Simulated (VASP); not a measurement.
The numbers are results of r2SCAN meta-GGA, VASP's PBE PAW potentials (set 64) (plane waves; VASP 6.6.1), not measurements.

VASP ran on this input.

**POSCAR**
```
Cs atom
1
   12.0000000000     0.0000000000     0.0000000000
    0.0000000000    12.5000000000     0.0000000000
    0.0000000000     0.0000000000    13.0000000000
Cs
1
Direct
  0.0000000000   0.0000000000   0.0000000000
```

INCAR:
```
SYSTEM  =  Cs atom
PREC  =  Normal; ENCUT  =  520; LREAL  =  .FALSE.
LASPH  =  .TRUE.; ISYM  =  0
EDIFF  =  1E-6; NELM  =  200; ALGO  =  All
LMAXMIX  =  4; LMIXTAU  =  .TRUE.
ISMEAR  =  0; SIGMA  =  0.01
METAGGA  =  R2SCAN
ISPIN  =  2; MAGMOM  =  1; NUPDOWN  =  1
LWAVE  =  .FALSE.; LCHARG  =  .FALSE.; LORBIT  =  10
```

### KPOINTS
```
Automatic mesh
0
Gamma
  1 1 1
```

POTCAR, in this order: Cs_sv (PBE.64 set). Program: vasp_gam. Read from the step before: WAVECAR.

The resulting files:

**OSZICAR**
```
       N       E                     dE             d eps       ncg     rms           ort
SDA:   1    -0.243338253104E+02   -0.24334E+02    0.00000E+00     9   0.764E-01   0.000E+00
CGA:   2    -0.243515830765E+02   -0.17758E-01   -0.17745E-01     9   0.261E-01   0.970E-03
CGA:   3    -0.243578111370E+02   -0.62281E-02   -0.62260E-02     9   0.647E-02  -0.605E-04
CGA:   4    -0.243593568621E+02   -0.15457E-02   -0.15463E-02     9   0.159E-02  -0.223E-04
CGA:   5    -0.243597785658E+02   -0.42170E-03   -0.42252E-03     9   0.513E-03  -0.193E-04
CGA:   6    -0.243599266529E+02   -0.14809E-03   -0.14864E-03     9   0.197E-03  -0.558E-05
CGA:   7    -0.243599792901E+02   -0.52637E-04   -0.52251E-04     9   0.640E-04   0.822E-05
CGA:   8    -0.243599966712E+02   -0.17381E-04   -0.17110E-04     9   0.195E-04   0.996E-05
SDA:   9    -0.243600035722E+02   -0.69011E-05   -0.66160E-05     9   0.106E-04   0.488E-05
SDA:  10    -0.243600083246E+02   -0.47523E-05   -0.61357E-05     9   0.217E-04  -0.403E-05
CGA:  11    -0.243600128195E+02   -0.44949E-05   -0.45727E-05     9   0.531E-05   0.130E-05
CGA:  12    -0.243600176015E+02   -0.47820E-05   -0.47885E-05     9   0.992E-05   0.221E-06
CGA:  13    -0.243600208262E+02   -0.32247E-05   -0.32247E-05     9   0.160E-04  -0.203E-05
CGA:  14    -0.243600223038E+02   -0.14776E-05   -0.12314E-05     9   0.204E-04   0.156E-05
CGA:  15    -0.243600245976E+02   -0.22938E-05   -0.20875E-05     9   0.218E-04   0.159E-05
CGA:  16    -0.243600264778E+02   -0.18802E-05   -0.19122E-05     9   0.220E-04   0.729E-06
CGA:  17    -0.243600280852E+02   -0.16073E-05   -0.16121E-05     9   0.215E-04   0.133E-05
CGA:  18    -0.243600297194E+02   -0.16342E-05   -0.16361E-05     9   0.213E-04   0.523E-06
CGA:  19    -0.243600311197E+02   -0.14003E-05   -0.14022E-05     9   0.230E-04   0.415E-06
CGA:  20    -0.243600324909E+02   -0.13712E-05   -0.13726E-05     9   0.258E-04  -0.586E-06
CGA:  21    -0.243600337139E+02   -0.12230E-05   -0.12245E-05     9   0.292E-04  -0.162E-05
CGA:  22    -0.243600348002E+02   -0.10864E-05   -0.10902E-05     9   0.321E-04  -0.200E-05
CGA:  23    -0.243600358667E+02   -0.10665E-05   -0.10680E-05     9   0.345E-04  -0.182E-05
CGA:  24    -0.243600368466E+02   -0.97992E-06   -0.97999E-06     9   0.367E-04  -0.130E-05
CGA:  25    -0.243600378737E+02   -0.10271E-05   -0.10279E-05     9   0.389E-04  -0.187E-05
CGA:  26    -0.243600388516E+02   -0.97788E-06   -0.97828E-06     9   0.406E-04  -0.234E-05
   1 F= -.24360039E+02 E0= -.24360039E+02  d E =-.971050E-16  mag=     1.0000
```

**OUTCAR**
```
------------------------ aborting loop because EDIFF is reached ----------------------------------------
  FORCE on cell =-STRESS in cart. coord.  units (eV):
  Direction    XX          YY          ZZ          XY          YZ          ZX
  --------------------------------------------------------------------------------------
  Total       -0.1259770     -0.0884307     -0.0637869      0.0000038     -0.0000029      0.0000099
  in kB       -0.1035064     -0.0726573     -0.0524092      0.0000031     -0.0000024      0.0000082
  external PRESSURE =      -0.0761910 kB  Pullay stress =       0.0000000 kB
  volume of cell :     1950.00
      direct lattice vectors                 reciprocal lattice vectors
    12.000000000  0.000000000  0.000000000     0.083333333  0.000000000  0.000000000
     0.000000000 12.500000000  0.000000000     0.000000000  0.080000000  0.000000000
     0.000000000  0.000000000 13.000000000     0.000000000  0.000000000  0.076923077
 POSITION                                       TOTAL-FORCE (eV/Angst)
 -----------------------------------------------------------------------------------
      0.00000      0.00000      0.00000        -0.000012      0.000015      0.000035
 -----------------------------------------------------------------------------------
    total drift:                               -0.000012      0.000015      0.000035
  FREE ENERGIE OF THE ION-ELECTRON SYSTEM (eV)
  ---------------------------------------------------
  free  energy   TOTEN  =       -24.3600388516 eV

  energy  without entropy=      -24.3600388516  energy(sigma->0) =      -24.36003885

 total charge

# of ion       s       p       d       tot
------------------------------------------
    1        1.872   4.690   0.000   6.562

 magnetization (x)

# of ion       s       p       d       tot
------------------------------------------
    1        0.036  -0.012   0.000   0.024
```
(Selected blocks of OUTCAR.)

OUTCAR:
```
 val. band max:       -2.1640478599   @ k =   0.0000   0.0000   0.0000

 cond. band min:      -3.0796416800   @ k =   0.0000   0.0000   0.0000


 Fermi energy:        -2.0465368100

 spin component 1

 k-point     1 :       0.0000    0.0000    0.0000
  band No.  band energies     occupation
      1     -27.4640      1.00000
      2     -13.8775      1.00000
      3     -13.8764      1.00000
      4     -13.8749      1.00000
      5      -2.1640      1.00000
      6      -0.6129      0.00000
      7      -0.5961      0.00000
      8      -0.5699      0.00000
      9      -0.3452      0.00000

 Fermi energy:       -13.7810763816

 spin component 2

 k-point     1 :       0.0000    0.0000    0.0000
  band No.  band energies     occupation
      1     -27.4301      1.00000
      2     -13.8384      1.00000
      3     -13.8372      1.00000
      4     -13.8356      1.00000
      5      -2.3782      0.00000
      6      -2.7414      0.00000
      7      -3.0796      0.00000
      8      -1.9431      0.00000
      9      -1.3899      0.00000
```

The atom may not be in its lowest state. The total moment was held at 1 μB. The empty spin-down levels are out of order, and three of them lie below the filled spin-up 6s level: they are a numerical artefact, as is the conduction band minimum taken from them, and shouldn't be read as the atom's levels. Unless said otherwise, spin-orbit coupling is left out, though it shifts the bands of the heavy elements here.

The cell is a free atom in a box.
